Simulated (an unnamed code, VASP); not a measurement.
# Cross-check of In (linear In chain) between VASP and the unnamed code, part 2 of 2

One calculation is typed for both programs; each brings its own data sets. How far apart do they land? The structure shown is the end of the unnamed-code relaxation below.

VASP 6.6.1 and the unnamed code.

So far: Set-up; the unnamed code: relaxation, RPBE.

In doubt: warnings of the run leave room for a lower electronic state (step 2), so energies may not be the lowest and differences between runs may mislead.

### Step 3. VASP: single point, RPBE

Level of this step: RPBE, zero-moment start; plane waves and PAW (In_d) (VASP).

The same cell, functional, mesh and smearing now go to VASP, with its own data sets.

Lines of VASP's logs that name or quote its potential files are left out.

The input, INCAR:

```
SYSTEM = In
PREC = Accurate
ENCUT = 500
EDIFF = 1E-06
NELM = 200
ISMEAR = -1
SIGMA = 0.05
LREAL = .FALSE.
ALGO = Normal
GGA = RP
NBANDS = 13
ISPIN = 2
MAGMOM = -0
LORBIT = 11
LWAVE = .FALSE.
LCHARG = .FALSE.
ISIF = 2
LASPH = .TRUE.
GGA_COMPAT = .FALSE.
```

The input, POSCAR:

```
In
1.0
    7.5000000000      0.0000000000      0.0000000000
    0.0000000000      7.5000000000      0.0000000000
    0.0000000000      0.0000000000      3.0480285584
In
1
Direct
    0.5000000000      0.5000000000      0.0000000000
```

The input, KPOINTS:

```
Automatic mesh
0
Gamma
1 1 31
0 0 0
```

Potentials, in the order of the species: In_d (PBE family, release 64).

Run with:

```console
mpirun -np 1 vasp_std
```

Numbers of over 12 decimals in the logs are rounded to 6 here.

The program printed:

```text
[banner, memory and clock lines left out]
running    1 mpi-ranks, on    1 nodes
 distrk:  each k-point on    1 cores,    1 groups
 distr:  one band on    1 cores,    1 groups

 POSCAR found type information on POSCAR In
 POSCAR found :  1 types and       1 ions
|                                                                             |
|               ----> ADVICE to this user running VASP <----                  |
|                                                                             |
|     You enforced a specific xc type in the INCAR file but a different       |
|     [... a line on the potential file left out ...]
|     I HOPE YOU KNOW WHAT YOU ARE DOING!                                     |
|                                                                             |

 LDA part: xc-table for (Slater+PW92), standard interpolation
 POSCAR, INCAR and KPOINTS ok, starting setup
 FFT: planning ... GRIDC
 FFT: planning ... GRID_SOFT
 FFT: planning ... GRID
 WAVECAR not read
 entering main loop
       N       E                     dE             d eps       ncg     rms          rms(c)
DAV:   1     0.827487602546E+02    0.82749E+02   -0.50770E+03   832   0.701E+02
DAV:   2     0.381920519345E+01   -0.78930E+02   -0.76787E+02   907   0.202E+02
DAV:   3    -0.109147252500E+01   -0.49107E+01   -0.48766E+01   982   0.651E+01
DAV:   4    -0.122017014733E+01   -0.12870E+00   -0.12865E+00  1070   0.141E+01
DAV:   5    -0.122628836450E+01   -0.61182E-02   -0.61181E-02  1306   0.223E+00    0.135E+00
DAV:   6    -0.119728932029E+01    0.28999E-01   -0.12441E-02   882   0.795E-01    0.780E-01
DAV:   7    -0.117296729697E+01    0.24322E-01   -0.36754E-02   862   0.123E+00    0.137E-01
DAV:   8    -0.117076934686E+01    0.21980E-02   -0.23087E-03   857   0.254E-01    0.153E-01
DAV:   9    -0.116922981449E+01    0.15395E-02   -0.44905E-04   862   0.137E-01    0.663E-02
DAV:  10    -0.116850440326E+01    0.72541E-03   -0.42775E-04   872   0.125E-01    0.219E-02
DAV:  11    -0.116850459558E+01   -0.19232E-06   -0.31854E-05   862   0.312E-02    0.132E-02
DAV:  12    -0.116838328423E+01    0.12131E-03   -0.10128E-04   852   0.549E-02    0.723E-03
DAV:  13    -0.116839138897E+01   -0.81047E-05   -0.22890E-06   882   0.111E-02    0.458E-03
DAV:  14    -0.116840659360E+01   -0.15205E-04   -0.22540E-06   852   0.904E-03    0.298E-03
DAV:  15    -0.116841424499E+01   -0.76514E-05   -0.16475E-06   852   0.689E-03    0.388E-03
DAV:  16    -0.116841323597E+01    0.10090E-05   -0.18675E-07   681   0.329E-03    0.334E-03
DAV:  17    -0.116841253062E+01    0.70535E-06   -0.31312E-06   862   0.118E-02
   1 F= -.11684125E+01 E0= -.11556996E+01  d E =-.254259E-01  mag=     0.0002
```

OUTCAR, selected parts (step 3):

```text
ion  position               nearest neighbor table
   1  0.500  0.500  0.000-

  LATTYP: Found a simple tetragonal cell.
 ALAT       =     7.5000000000
 C/A-ratio  =     0.4064038078

 Subroutine GETGRP returns: Found 16 space group operations
 (whereof 16 operations were pure point group operations)

The static configuration has the point symmetry D_4h.

 Found     16 irreducible k-points:

   k-points           NKPTS =     16   k-points in BZ     NKDIM =     16   number of bands    NBANDS=     13

   dimension x,y,z NGX =    56 NGY =   56 NGZ =   24
   dimension x,y,z NGXF=   112 NGYF=  112 NGZF=   48

   ENCUT  =  500.0 eV  36.75 Ry    6.06 a.u.  13.67 13.67  5.56*2*pi/ulx,y,z

   NELECT =      13.0000    total number of electrons

 k-points in reciprocal lattice and weights: Automatic mesh
   0.00000000  0.00000000  0.00000000       0.032
   0.00000000  0.00000000  0.03225806       0.065
   0.00000000  0.00000000  0.06451613       0.065
   0.00000000  0.00000000  0.09677419       0.065
   0.00000000  0.00000000  0.12903226       0.065
   0.00000000  0.00000000  0.16129032       0.065
   0.00000000  0.00000000  0.19354839       0.065
   0.00000000  0.00000000  0.22580645       0.065
   0.00000000  0.00000000  0.25806452       0.065
[...]
0.00000000  0.00000000  0.45161290       0.065
   0.00000000  0.00000000  0.48387097       0.065

 average (electrostatic) potential at core
       1-103.2733

 E-fermi :  -1.3757

 spin component 1
 k-point     1 :       0.0000    0.0000    0.0000
  band No.  band energies     occupation
    ...
      4     -16.1935      1.00000
      5     -16.1935      1.00000
      6      -7.6142      1.00000
      7      -1.5020      0.92598
      8      -1.5020      0.92598
      9       0.6207      0.00000
     10       1.9680      0.00000
     11       3.7927      0.00000
     12       3.8537      0.00000
     13       3.8537      0.00000

 k-point     2 :       0.0000    0.0000    0.0323
  band No.  band energies     occupation
    ...
      4     -16.1960      1.00000
      5     -16.1960      1.00000
      6      -7.5975      1.00000
      7      -1.4832      0.89574
      8      -1.4832      0.89574
      9       0.6373      0.00000
     10       1.9846      0.00000
     11       3.8089      0.00000
     12       3.8708      0.00000
     13       3.8708      0.00000

 k-point     3 :       0.0000    0.0000    0.0645
  band No.  band energies     occupation
    ...
      4     -16.2035      1.00000
      5     -16.2035      1.00000
      6      -7.5473      1.00000
      7      -1.4270      0.73613
      8      -1.4270      0.73613
      9       0.6870      0.00000
     10       2.0343      0.00000
     11       3.8573      0.00000
     12       3.9219      0.00000
     13       3.9219      0.00000

 k-point     4 :       0.0000    0.0000    0.0968
  band No.  band energies     occupation
    ...
      2     -16.4194      1.00000
      3     -16.4191      1.00000
      4     -16.2155      1.00000
      5     -16.2155      1.00000
      6      -7.4632      1.00000
      7      -1.3337      0.30162
      8      -1.3337      0.30162
      9       0.7698      0.00000
     10       2.1172      0.00000
     11       3.9381      0.00000
    ...

 k-point     5 :       0.0000    0.0000    0.1290
  band No.  band energies     occupation
    ...
      2     -16.4175      1.00000
      3     -16.4172      1.00000
      4     -16.2316      1.00000
      5     -16.2316      1.00000
      6      -7.3448      1.00000
      7      -1.2041      0.03130
      8      -1.2041      0.03130
      9       0.8857      0.00000
     10       2.2332      0.00000
     11       4.0513      0.00000
    ...

 k-point     6 :       0.0000    0.0000    0.1613
  band No.  band energies     occupation
    ...
      2     -16.4152      1.00000
      3     -16.4149      1.00000
      4     -16.2511      1.00000
      5     -16.2511      1.00000
      6      -7.1915      1.00000
      7      -1.0391      0.00119
      8      -1.0391      0.00119
      9       1.0349      0.00000
     10       2.3824      0.00000
     11       4.1968      0.00000
    ...

  Total        0.1312083      0.1312083      0.0160051      0.0000000      0.0000000      0.0000000
  in kB        1.2261126      1.2261126      0.1495639      0.0000000      0.0000000      0.0000000
  external PRESSURE =       0.8672630 kB  Pullay stress =       0.0000000 kB

  energy-cutoff  :      500.00
  volume of cell :      171.45
      direct lattice vectors                 reciprocal lattice vectors
     7.500000000  0.000000000  0.000000000     0.133333333  0.000000000  0.000000000
     0.000000000  7.500000000  0.000000000     0.000000000  0.133333333  0.000000000
     0.000000000  0.000000000  3.048028558     0.000000000  0.000000000  0.328080916

 POSITION                                       TOTAL-FORCE (eV/Angst)
 -----------------------------------------------------------------------------------
      3.75000      3.75000      0.00000         0.000000      0.000000      0.000000
 -----------------------------------------------------------------------------------
    total drift:                                0.000000      0.000000      0.000000

  FREE ENERGIE OF THE ION-ELECTRON SYSTEM (eV)
  ---------------------------------------------------
  free  energy   TOTEN  =        -1.1684125306 eV

  energy  without entropy=       -1.1429866402  energy(sigma->0) =       -1.15569959

 total charge
# of ion       s       p       d       tot
------------------------------------------
    1        1.078   0.383   9.825  11.285

 magnetization (x)
# of ion       s       p       d       tot
------------------------------------------
    1        0.000   0.000  -0.000   0.000

[... 6 further parts left out ...]
```

This run allows spin, but its moments start at zero, where symmetry between the spins tends to hold them. Its electron count is odd, so without a moment it is a metal by construction.

### Step 4. Comparison

Known differences besides the potentials themselves: the cutoff is 420 eV in the unnamed code and 500 eV in VASP; the unnamed code makes its cores anew for this functional, VASP keeps those of its PBE data sets; the unnamed code's pressure holds a Pulay correction, VASP's none. Total energies have different zeros and are not compared.

Compared:

```
      quantity  unnamed  VASP  difference
pressure (GPa)    0.10  0.09       +0.01
```

### Step 5. Summary of results

```
difference in pressure (single point, RPBE) : 0.011 GPa
```

What this shows: The difference in pressure is 0.011 GPa (single point, RPBE), within the 1 GPa picked in this series as the mark of a large difference. How closely two codes agree says nothing of how well the functional describes the real material.

[Lines on the potential files, build, host, timing and source positions are cut from VASP's logs without a mark.]

[Logs are printed without paths, hosts, clocks, repeated set-up lines and the standing remarks that a program may print on its own settings, such as how far it seeks lower states.]

[Hosts, paths, dates, database ids (printed as entryN), source tags and the programs' standing remarks are cut or masked in the printed files.]

[VASP runs that did not converge can be left out without a line of their own.]
